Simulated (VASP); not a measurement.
Calculation: PBE GGA, VASP's PBE PAW potentials (set 64) (plane waves; VASP).

A VASP calculation is set up with these files.

File KPOINTS:
```
kpoints
0
gamma
  5 7 1
```

### INCAR
```
SYSTEM = BeO(100) slab
PREC = Normal
ENCUT = 450
EDIFF = 1E-6
NELM = 100
ALGO = Normal
LREAL = .FALSE.
LASPH = .TRUE.
ISMEAR = 0
SIGMA = 0.05
GGA = PE
LWAVE = .FALSE.
LCHARG = .FALSE.
NELMIN = 4
LDIPOL = .TRUE.
IDIPOL = 3
DIPOL = 0.5 0.5 0.5
LVHAR = .TRUE.
LORBIT = 11
```

### POSCAR
```
BeO(100) slab
1
    4.4051854161     0.0000000000     0.0000000000
    0.0000000000     2.7137980290     0.0000000000
    0.0000000000     0.0000000000    24.4775284945
Be O
8 8
Direct
  0.0311646745   0.0000000000   0.6491512888
  0.4949992078   0.5000000000   0.6329378730
  0.9997995805   0.5000000000   0.5622134453
  0.4947395468   0.0000000000   0.5329760195
  0.9947395468   0.0000000000   0.4670239805
  0.4997995805   0.5000000000   0.4377865547
  0.9949992078   0.5000000000   0.3670621270
  0.5311646745   0.0000000000   0.3508487112
  0.3688824537   0.0000000000   0.6584865937
  0.8750275663   0.5000000000   0.6299408550
  0.3734296608   0.5000000000   0.5634987400
  0.8739573096   0.0000000000   0.5324360394
  0.3739573096   0.0000000000   0.4675639606
  0.8734296608   0.5000000000   0.4365012600
  0.3750275663   0.5000000000   0.3700591450
  0.8688824537   0.0000000000   0.3415134063
```

POTCAR, in this order: Be O (PBE.64 set). Program: vasp_std. Read from the step before: WAVECAR.

Question: Estimate the energy per atom (σ→0).

Answer: 
```
Property                        Value
---------------------  --------------
energy per atom (σ→0)  -6.998 eV/atom
```

**OSZICAR**
```
       N       E                     dE             d eps       ncg     rms          rms(c)
DAV:   1    -0.111963871102E+03   -0.11196E+03   -0.37496E-05  1120   0.393E-02    0.110E-02
DAV:   2    -0.111963868137E+03    0.29647E-05   -0.14948E-05  1256   0.275E-02    0.165E-03
DAV:   3    -0.111963868289E+03   -0.15173E-06   -0.25583E-06   957   0.934E-03    0.108E-03
DAV:   4    -0.111963868277E+03    0.12436E-07   -0.13912E-07   740   0.310E-03
   1 F= -.11196387E+03 E0= -.11196387E+03  d E =-.402865E-19
```

The cell is a thin slab with vacuum, built from BeO (wurtzite): (100) face.
